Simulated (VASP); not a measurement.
Level of theory: r2SCAN meta-GGA, VASP's PBE PAW potentials (set 64) (plane waves; VASP).

Gaps are without spin-orbit coupling.

volume per atom: 14.11 Å³/atom
band gap (over mesh and band path): 1.58 eV
smallest direct gap (over mesh and band path): 2.38 eV

Problem. Which relaxed crystal gives these values?
A. KVF3, Pm-3m (221)
B. CdS, Fm-3m (225)
C. PbS, R3m (160)
D. InAs, P6_3mc (186)

Solution. A, KVF3, Pm-3m (221). The values are for ferromagnetic order of the V moments, the only order run here; the real compound is antiferromagnetic, and its gap can differ.
